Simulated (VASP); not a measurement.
These are PBE GGA, VASP's PBE PAW potentials (set 64) (plane waves; VASP 6.6.1) values and carry that method's errors.

The input files of a VASP run:

### POSCAR
```
In31ZnP32
1
   11.9995217336     0.0000000000     0.0000000000
    0.0000000000    11.9995217336    -0.0000000000
   -0.0000000000    -0.0000000000    11.9995217336
In P Zn
31 32 1
Direct
  0.5000000000   0.0000000000   0.0000000000
  0.7500000000   0.2500000000   0.0000000000
  0.7500000000   0.0000000000   0.2500000000
  0.0000000000   0.0000000000   0.0000000000
  0.2500000000   0.2500000000   0.0000000000
  0.5000000000   0.5000000000   0.0000000000
  0.7500000000   0.7500000000   0.0000000000
  0.2500000000   0.0000000000   0.2500000000
  0.5000000000   0.2500000000   0.2500000000
  0.7500000000   0.5000000000   0.2500000000
  0.5000000000   0.0000000000   0.5000000000
  0.7500000000   0.2500000000   0.5000000000
  0.7500000000   0.0000000000   0.7500000000
  0.0000000000   0.5000000000   0.0000000000
  0.2500000000   0.7500000000   0.0000000000
  0.0000000000   0.2500000000   0.2500000000
  0.2500000000   0.5000000000   0.2500000000
  0.5000000000   0.7500000000   0.2500000000
  0.0000000000   0.0000000000   0.5000000000
  0.2500000000   0.2500000000   0.5000000000
  0.7500000000   0.7500000000   0.5000000000
  0.2500000000   0.0000000000   0.7500000000
  0.5000000000   0.2500000000   0.7500000000
  0.7500000000   0.5000000000   0.7500000000
  0.0000000000   0.7500000000   0.2500000000
  0.0000000000   0.5000000000   0.5000000000
  0.2500000000   0.7500000000   0.5000000000
  0.0000000000   0.2500000000   0.7500000000
  0.2500000000   0.5000000000   0.7500000000
  0.5000000000   0.7500000000   0.7500000000
  0.0000000000   0.7500000000   0.7500000000
  0.6250000000   0.1250000000   0.1250000000
  0.8750000000   0.3750000000   0.1250000000
  0.8750000000   0.1250000000   0.3750000000
  0.1250000000   0.1250000000   0.1250000000
  0.3750000000   0.3750000000   0.1250000000
  0.6250000000   0.6250000000   0.1250000000
  0.8750000000   0.8750000000   0.1250000000
  0.3750000000   0.1250000000   0.3750000000
  0.6253970000   0.3789800000   0.3783840000
  0.8750000000   0.6250000000   0.3750000000
  0.6250000000   0.1250000000   0.6250000000
  0.8750000000   0.3750000000   0.6250000000
  0.8750000000   0.1250000000   0.8750000000
  0.1250000000   0.6250000000   0.1250000000
  0.3750000000   0.8750000000   0.1250000000
  0.1250000000   0.3750000000   0.3750000000
  0.3759010000   0.6266260000   0.3753440000
  0.6250000000   0.8750000000   0.3750000000
  0.1250000000   0.1250000000   0.6250000000
  0.3760340000   0.3789900000   0.6264110000
  0.6229730000   0.6215120000   0.6264810000
  0.8750000000   0.8750000000   0.6250000000
  0.3750000000   0.1250000000   0.8750000000
  0.6250000000   0.3750000000   0.8750000000
  0.8750000000   0.6250000000   0.8750000000
  0.1250000000   0.8750000000   0.3750000000
  0.1250000000   0.6250000000   0.6250000000
  0.3750000000   0.8750000000   0.6250000000
  0.1250000000   0.3750000000   0.8750000000
  0.3750000000   0.6250000000   0.8750000000
  0.6250000000   0.8750000000   0.8750000000
  0.1250000000   0.8750000000   0.8750000000
  0.4995470000   0.4976530000   0.5032850000
```

KPOINTS:
```
Automatic mesh
0
Gamma
1 1 1
0 0 0
```

### INCAR
```
SYSTEM = In31ZnP32
PREC = Normal
ENCUT = 400
EDIFF = 1E-5
NELM = 100
ALGO = Fast
LREAL = Auto
LASPH = .TRUE.
ISMEAR = 0
SIGMA = 0.05
GGA = PE
LMAXMIX = 4
LWAVE = .FALSE.
LCHARG = .FALSE.
NELMIN = 4
ISYM = 0
NELECT = 267.0
ISPIN = 2
NUPDOWN = 1
MAGMOM = 64*0.0156
LORBIT = 10
IBRION = 2
ISIF = 2
NSW = 60
EDIFFG = -0.03
```

POTCAR, in this order: In P Zn (PBE.64 set). Program: vasp_gam.

What VASP printed:

File OSZICAR:
```
...
RMM:   3    -0.254399556936E+03   -0.43920E-02   -0.60862E-02   697   0.468E-01    0.286E-01
RMM:   4    -0.254399151976E+03    0.40496E-03   -0.74804E-03   685   0.196E-01    0.177E-01
RMM:   5    -0.254399102456E+03    0.49520E-04   -0.37328E-03   669   0.113E-01    0.590E-02
RMM:   6    -0.254399138993E+03   -0.36537E-04   -0.79768E-04   751   0.555E-02    0.434E-02
RMM:   7    -0.254399091554E+03    0.47440E-04   -0.28286E-04   648   0.269E-02    0.241E-02
RMM:   8    -0.254399100824E+03   -0.92706E-05   -0.12454E-04   635   0.167E-02    0.821E-03
RMM:   9    -0.254399101910E+03   -0.10864E-05   -0.14573E-05   408   0.807E-03
   3 F= -.25439910E+03 E0= -.25439910E+03  d E =-.228598E+00  mag=     1.0000
       N       E                     dE             d eps       ncg     rms          rms(c)
DAV:   1    -0.254400351213E+03   -0.12504E-02   -0.12848E-01   784   0.585E-01    0.200E-01
RMM:   2    -0.254400905814E+03   -0.55460E-03   -0.82620E-03   665   0.177E-01    0.622E-02
RMM:   3    -0.254401035494E+03   -0.12968E-03   -0.18170E-03   693   0.817E-02    0.480E-02
RMM:   4    -0.254401025990E+03    0.95037E-05   -0.23000E-04   665   0.343E-02    0.322E-02
RMM:   5    -0.254401022845E+03    0.31449E-05   -0.12070E-04   605   0.196E-02    0.997E-03
RMM:   6    -0.254401023691E+03   -0.84620E-06   -0.24024E-05   442   0.998E-03
   4 F= -.25440102E+03 E0= -.25440102E+03  d E =-.230520E+00  mag=     1.0000
       N       E                     dE             d eps       ncg     rms          rms(c)
DAV:   1    -0.254441360383E+03   -0.40338E-01   -0.38403E+00   706   0.311E+00    0.100E+00
RMM:   2    -0.254458517141E+03   -0.17157E-01   -0.21229E-01   664   0.914E-01    0.347E-01
RMM:   3    -0.254461686808E+03   -0.31697E-02   -0.39448E-02   675   0.417E-01    0.219E-01
RMM:   4    -0.254461788076E+03   -0.10127E-03   -0.69236E-03   712   0.187E-01    0.195E-01
RMM:   5    -0.254461619652E+03    0.16842E-03   -0.28106E-03   667   0.987E-02    0.506E-02
RMM:   6    -0.254461644063E+03   -0.24410E-04   -0.56520E-04   731   0.484E-02    0.389E-02
RMM:   7    -0.254461621559E+03    0.22504E-04   -0.16239E-04   633   0.219E-02    0.372E-02
RMM:   8    -0.254461627313E+03   -0.57538E-05   -0.63096E-05   530   0.130E-02
   5 F= -.25446163E+03 E0= -.25446163E+03  d E =-.606036E-01  mag=     1.0000
       N       E                     dE             d eps       ncg     rms          rms(c)
DAV:   1    -0.254465345898E+03   -0.37243E-02   -0.14557E+00   696   0.191E+00    0.604E-01
RMM:   2    -0.254471847156E+03   -0.65013E-02   -0.80563E-02   664   0.566E-01    0.231E-01
RMM:   3    -0.254473058433E+03   -0.12113E-02   -0.15086E-02   677   0.257E-01    0.133E-01
RMM:   4    -0.254473088036E+03   -0.29603E-04   -0.25594E-03   710   0.115E-01    0.119E-01
RMM:   5    -0.254473035178E+03    0.52858E-04   -0.11711E-03   667   0.618E-02    0.307E-02
RMM:   6    -0.254473036708E+03   -0.15298E-05   -0.20137E-04   671   0.310E-02    0.258E-02
RMM:   7    -0.254473030529E+03    0.61795E-05   -0.73825E-05   538   0.142E-02
   6 F= -.25447303E+03 E0= -.25447303E+03  d E =-.720068E-01  mag=     1.0000
       N       E                     dE             d eps       ncg     rms          rms(c)
DAV:   1    -0.254473071070E+03   -0.34362E-04   -0.14856E-02   784   0.194E-01    0.624E-02
RMM:   2    -0.254473140254E+03   -0.69184E-04   -0.85538E-04   664   0.592E-02    0.261E-02
RMM:   3    -0.254473151473E+03   -0.11220E-04   -0.15714E-04   624   0.270E-02    0.146E-02
RMM:   4    -0.254473152081E+03   -0.60766E-06   -0.29205E-05   460   0.123E-02
   7 F= -.25447315E+03 E0= -.25447315E+03  d E =-.721284E-01  mag=     1.0000
       N       E                     dE             d eps       ncg     rms          rms(c)
DAV:   1    -0.254483238088E+03   -0.10087E-01   -0.40601E-01   712   0.115E+00    0.365E-01
RMM:   2    -0.254485214935E+03   -0.19768E-02   -0.26106E-02   665   0.332E-01    0.886E-02
RMM:   3    -0.254485726495E+03   -0.51156E-03   -0.59963E-03   715   0.157E-01    0.859E-02
RMM:   4    -0.254485677560E+03    0.48934E-04   -0.65857E-04   673   0.635E-02    0.569E-02
RMM:   5    -0.254485662884E+03    0.14677E-04   -0.53678E-04   665   0.411E-02    0.190E-02
RMM:   6    -0.254485659777E+03    0.31065E-05   -0.70351E-05   615   0.197E-02
   8 F= -.25448566E+03 E0= -.25448566E+03  d E =-.125077E-01  mag=     1.0000
       N       E                     dE             d eps       ncg     rms          rms(c)
DAV:   1    -0.254480903015E+03    0.47599E-02   -0.16338E+00   688   0.230E+00    0.745E-01
RMM:   2    -0.254489059067E+03   -0.81561E-02   -0.10806E-01   665   0.672E-01    0.179E-01
RMM:   3    -0.254491250410E+03   -0.21913E-02   -0.25364E-02   728   0.319E-01    0.179E-01
RMM:   4    -0.254491036999E+03    0.21341E-03   -0.25719E-03   667   0.126E-01    0.122E-01
RMM:   5    -0.254490958957E+03    0.78042E-04   -0.25697E-03   665   0.871E-02    0.408E-02
RMM:   6    -0.254490953388E+03    0.55690E-05   -0.34738E-04   677   0.427E-02    0.372E-02
RMM:   7    -0.254490910058E+03    0.43330E-04   -0.80560E-05   635   0.190E-02    0.280E-02
RMM:   8    -0.254490900683E+03    0.93743E-05   -0.41700E-04   751   0.219E-02    0.141E-02
RMM:   9    -0.254490887173E+03    0.13510E-04   -0.88524E-05   546   0.134E-02    0.610E-03
RMM:  10    -0.254490888105E+03   -0.93146E-06   -0.12163E-05   413   0.635E-03
   9 F= -.25449089E+03 E0= -.25449089E+03  d E =-.177360E-01  mag=     1.0000
       N       E                     dE             d eps       ncg     rms          rms(c)
DAV:   1    -0.254491443064E+03   -0.55589E-03   -0.20179E-01   688   0.809E-01    0.262E-01
RMM:   2    -0.254492432756E+03   -0.98969E-03   -0.13028E-02   665   0.234E-01    0.629E-02
RMM:   3    -0.254492685183E+03   -0.25243E-03   -0.29685E-03   721   0.111E-01    0.607E-02
RMM:   4    -0.254492658307E+03    0.26875E-04   -0.31465E-04   666   0.440E-02    0.393E-02
RMM:   5    -0.254492651182E+03    0.71255E-05   -0.27201E-04   657   0.287E-02    0.135E-02
RMM:   6    -0.254492649566E+03    0.16157E-05   -0.34786E-05   469   0.137E-02
  10 F= -.25449265E+03 E0= -.25449265E+03  d E =-.194975E-01  mag=     1.0000
       N       E                     dE             d eps       ncg     rms          rms(c)
DAV:   1    -0.254494153582E+03   -0.15024E-02   -0.35020E-01   688   0.104E+00    0.348E-01
RMM:   2    -0.254496181625E+03   -0.20280E-02   -0.24013E-02   665   0.316E-01    0.768E-02
RMM:   3    -0.254496611763E+03   -0.43014E-03   -0.47512E-03   699   0.148E-01    0.766E-02
RMM:   4    -0.254496591770E+03    0.19993E-04   -0.61788E-04   686   0.616E-02    0.517E-02
RMM:   5    -0.254496577093E+03    0.14677E-04   -0.39506E-04   665   0.361E-02    0.159E-02
RMM:   6    -0.254496573246E+03    0.38473E-05   -0.51336E-05   543   0.172E-02
  11 F= -.25449657E+03 E0= -.25449657E+03  d E =-.392368E-02  mag=     1.0000
       N       E                     dE             d eps       ncg     rms          rms(c)
DAV:   1    -0.254496565370E+03    0.11723E-04   -0.37151E-03   784   0.109E-01    0.376E-02
RMM:   2    -0.254496588767E+03   -0.23397E-04   -0.31383E-04   658   0.350E-02    0.106E-02
RMM:   3    -0.254496596778E+03   -0.80113E-05   -0.81344E-05   643   0.175E-02    0.116E-02
RMM:   4    -0.254496596407E+03    0.37077E-06   -0.83689E-06   386   0.701E-03
  12 F= -.25449660E+03 E0= -.25449660E+03  d E =-.394684E-02  mag=     1.0000
       N       E                     dE             d eps       ncg     rms          rms(c)
DAV:   1    -0.254497081289E+03   -0.48451E-03   -0.71753E-02   714   0.467E-01    0.158E-01
RMM:   2    -0.254497481604E+03   -0.40031E-03   -0.49616E-03   664   0.146E-01    0.429E-02
RMM:   3    -0.254497564463E+03   -0.82859E-04   -0.96978E-04   691   0.679E-02    0.326E-02
RMM:   4    -0.254497563708E+03    0.75468E-06   -0.14348E-04   673   0.294E-02    0.241E-02
RMM:   5    -0.254497562074E+03    0.16338E-05   -0.76996E-05   641   0.167E-02
  13 F= -.25449756E+03 E0= -.25449756E+03  d E =-.965667E-03  mag=     1.0000
```

**OUTCAR**
```
------------------------ aborting loop because EDIFF is reached ----------------------------------------
  FORCE on cell =-STRESS in cart. coord.  units (eV):
  Direction    XX          YY          ZZ          XY          YZ          ZX
  --------------------------------------------------------------------------------------
  Total       18.5551300     18.6102505     18.5770848      0.0079487     -0.0174151      0.0292054
  in kB       17.2061131     17.2572262     17.2264717      0.0073708     -0.0161490      0.0270821
  external PRESSURE =      17.2299370 kB  Pullay stress =       0.0000000 kB
  volume of cell :     1727.79
      direct lattice vectors                 reciprocal lattice vectors
    11.999521734  0.000000000  0.000000000     0.083336655  0.000000000  0.000000000
     0.000000000 11.999521734  0.000000000     0.000000000  0.083336655  0.000000000
     0.000000000  0.000000000 11.999521734     0.000000000  0.000000000  0.083336655
  FREE ENERGIE OF THE ION-ELECTRON SYSTEM (eV)
  ---------------------------------------------------
  free  energy   TOTEN  =      -254.4975620743 eV

  energy  without entropy=     -254.4975616953  energy(sigma->0) =     -254.49756188

 total charge

# of ion       s       p       d       tot
------------------------------------------
    1        1.175   1.354   0.214   2.743
    2        1.176   1.366   0.216   2.759
    3        1.176   1.365   0.216   2.757
    4        1.177   1.370   0.217   2.763
    5        1.176   1.366   0.216   2.758
    6        1.176   1.369   0.217   2.761
    7        1.176   1.365   0.216   2.757
    8        1.176   1.365   0.216   2.757
    9        1.176   1.362   0.215   2.753
   10        1.176   1.362   0.215   2.752
   11        1.176   1.371   0.217   2.764
   12        1.176   1.362   0.215   2.752
   13        1.176   1.366   0.216   2.758
   14        1.175   1.354   0.214   2.743
   15        1.176   1.365   0.216   2.757
   16        1.176   1.366   0.216   2.758
   17        1.176   1.362   0.215   2.753
   18        1.176   1.361   0.215   2.752
   19        1.175   1.354   0.214   2.743
   20        1.176   1.361   0.215   2.752
   21        1.176   1.362   0.215   2.753
   22        1.176   1.365   0.216   2.758
   23        1.176   1.362   0.215   2.753
   24        1.176   1.362   0.215   2.753
   25        1.176   1.365   0.216   2.757
   26        1.176   1.370   0.217   2.763
   27        1.176   1.362   0.215   2.753
   28        1.176   1.365   0.216   2.757
   29        1.176   1.361   0.214   2.751
   30        1.176   1.362   0.215   2.753
   31        1.176   1.366   0.216   2.758
   32        1.035   1.477   0.000   2.512
   33        1.035   1.476   0.000   2.511
   34        1.035   1.476   0.000   2.511
   35        1.035   1.478   0.000   2.513
   36        1.035   1.478   0.000   2.513
   37        1.035   1.478   0.000   2.513
   38        1.035   1.478   0.000   2.513
   39        1.035   1.478   0.000   2.513
   40        1.035   1.472   0.000   2.507
   41        1.035   1.478   0.000   2.513
   42        1.035   1.478   0.000   2.513
   43        1.035   1.478   0.000   2.513
   44        1.035   1.478   0.000   2.513
   45        1.035   1.476   0.000   2.511
   46        1.035   1.476   0.000   2.511
   47        1.035   1.478   0.000   2.513
   48        1.035   1.472   0.000   2.507
   49        1.035   1.478   0.000   2.513
   50        1.035   1.476   0.000   2.511
   51        1.034   1.473   0.000   2.507
   52        1.035   1.472   0.000   2.507
   53        1.035   1.476   0.000   2.512
   54        1.035   1.476   0.000   2.511
   55        1.035   1.478   0.000   2.513
   56        1.035   1.476   0.000   2.511
   57        1.035   1.476   0.000   2.511
   58        1.035   1.478   0.000   2.513
   59        1.035   1.478   0.000   2.513
   60        1.035   1.476   0.000   2.511
   61        1.035   1.478   0.000   2.513
   62        1.035   1.476   0.000   2.511
   63        1.035   1.478   0.000   2.513
   64        0.544   0.467   9.755  10.766
--------------------------------------------------
tot         70.118  89.989  16.435 176.542

 magnetization (x)

# of ion       s       p       d       tot
------------------------------------------
    1        0.013   0.000  -0.000   0.013
    2        0.013   0.000  -0.000   0.013
    3        0.013   0.000  -0.000   0.013
    4        0.014   0.000  -0.000   0.014
    5        0.013   0.000  -0.000   0.013
    6        0.014   0.000  -0.000   0.014
    7        0.013   0.000  -0.000   0.013
    8        0.013   0.000  -0.000   0.013
    9        0.013   0.000  -0.000   0.013
   10        0.013   0.000  -0.000   0.013
   11        0.014   0.000  -0.000   0.014
   12        0.013   0.000  -0.000   0.013
   13        0.013   0.000  -0.000   0.013
   14        0.013   0.000  -0.000   0.013
   15        0.013   0.000  -0.000   0.013
   16        0.013   0.000  -0.000   0.013
   17        0.013   0.000  -0.000   0.013
...
```
(Selected blocks of OUTCAR.)

**CONTCAR**
```
In31ZnP32
   1.00000000000000
    11.9995217336000000    0.0000000000000000    0.0000000000000000
     0.0000000000000000   11.9995217336000000    0.0000000000000000
     0.0000000000000000    0.0000000000000000   11.9995217336000000
  In              P               Zn
    31    32     1
Direct
     0.5000262632850081    0.0003835510129115    0.0002661182866592
     0.7494412896896281    0.2503388219021518    0.0002685519025007
     0.7494275419833391    0.9998116450287386    0.2506899195561147
     0.9999278847680840    0.9999945895554057    0.9999266080530321
     0.2506803348898075    0.2506459623303133    0.0003263508905905
     0.4999373535782127    0.4999415448732150    0.0001450751302678
     0.7493510524976367    0.7494328657012848    0.9999952358632578
     0.2506987463807618    0.0003941467706449    0.2506469587436596
     0.5027056249401117    0.2540705670263697    0.2541826641347220
     0.7464881347680791    0.4978861275085964    0.2537794317869261
     0.4999551220884246    0.9999672743217759    0.4999286049869894
     0.7464529977672659    0.2537098631031565    0.4978598514250760
     0.7494001107174821    0.0001475115102661    0.7493292460832597
     0.9998877247000596    0.4999988107187825    0.0003547204197625
     0.2504090931593663    0.7497094495612177    0.0002024130959776
     0.0002613088265818    0.2506232344241284    0.2505796914373404
     0.2538672964465244    0.5025164150350843    0.2537456549179047
     0.4978600427826044    0.7464228563551963    0.2537178049777335
     0.9996760368800033    0.0000326746588221    0.5000463015338128
     0.2536639324049999    0.2537683383246155    0.5024685439708707
     0.7459406594741486    0.7459082617394126    0.5027378593757417
     0.2505950258969946    0.9999794899329292    0.7494102244809876
     0.4979197984018142    0.2534726971772087    0.7466311315846458
     0.7466735481022825    0.5018825687068742    0.7468670777894126
     0.9999264703706527    0.7496270388375006    0.2507195026212251
     0.0000201110295522    0.4999428174565598    0.4998560043961939
     0.2536410598681964    0.7465776873787535    0.4976537235772842
     0.0001909200412521    0.2504711568718997    0.7494873154495283
     0.2532453622638185    0.4981347490867543    0.7467727314299537
     0.5020339000684447    0.7466327439219149    0.7468662428858887
     0.0000140121419012    0.7496598315800862    0.7493288618919655
     0.6243645773367872    0.1259799546792483    0.1262717936736219
     0.8740234239785487    0.3755939021678543    0.1260794718786050
     0.8741093174585626    0.1259878457742940    0.3755483293511903
     0.1250963252904647    0.1251278959022483    0.1250685840338713
     0.3753624554480678    0.3752345643516140    0.1261272260176073
     0.6248001348905708    0.6248068075837360    0.1258905218672417
     0.8748716112119147    0.8748826777232137    0.1251137557191941
     0.3753420287124686    0.1261127343794559    0.3753398440147934
     0.6174960279369511    0.3830004679686027    0.3830570417481745
     0.8740529738142467    0.6249454280688705    0.3754008116991827
     0.6247676112152976    0.1258628594911346    0.6246682784080331
     0.8742750236749324    0.3751666589591340    0.6248839156546997
     0.8748478129353902    0.1251130073650078    0.8748764970054741
     0.1258486758492914    0.6244204794048760    0.1260833036851396
     0.3756929346066362    0.8742544379161549    0.1260122941577121
     0.1260448688600601    0.3753119446962291    0.3751604083786138
     0.3827134162140002    0.6174974001639232    0.3827733557176251
     0.6248638311844196    0.8739609771932845    0.3754653357440527
     0.1258746209111316    0.1258175765444506    0.6243240439726406
     0.3823653690736564    0.3824941491962689    0.6180237263489603
     0.6173389915153079    0.6172671016972380    0.6182079987699430
     0.8739031763023064    0.8740785754805400    0.6243063893820063
     0.3755289300955720    0.1259222678167136    0.8742397443281321
     0.6248943005317289    0.3749873835788204    0.8743836735578849
     0.8742337753609469    0.6244411426449793    0.8741674268196626
     0.1259081409686273    0.8743672226619826    0.3756295618208276
     0.1257900406225751    0.6249523740986476    0.6246447572927548
     0.3752231441741926    0.8741232509615143    0.6248068630855462
     0.1258733391358496    0.3756202241474928    0.8743890150546355
     0.3749617348732145    0.6250258298237521    0.8744312215801480
     0.6243840837756083    0.8743447527200597    0.8742510701916500
     0.1250133293759494    0.8749577745969014    0.8747498490762282
     0.4996672124516813    0.5000160378291901    0.5007384672848512
```

The cell is charged, with a uniform compensating background and no finite-size correction: its total energy can't be used as it stands for a formation energy, and its pressure holds a spurious part from the added charge, so it isn't a real stress of the crystal. The supercell is sampled at Γ alone, which is coarse: total energies, pressure and levels can be off, energies of defects by several tenths of an eV.

The cell is a supercell with a defect, built from InP (zinc blende): Zn_In, charge -2. Zn on an In site is a single acceptor, filled at charge -1. The second added electron sits in the conduction band, as its moment, spread evenly over the cell in s-like orbitals, shows. So this is not a localised -2 state of the defect.
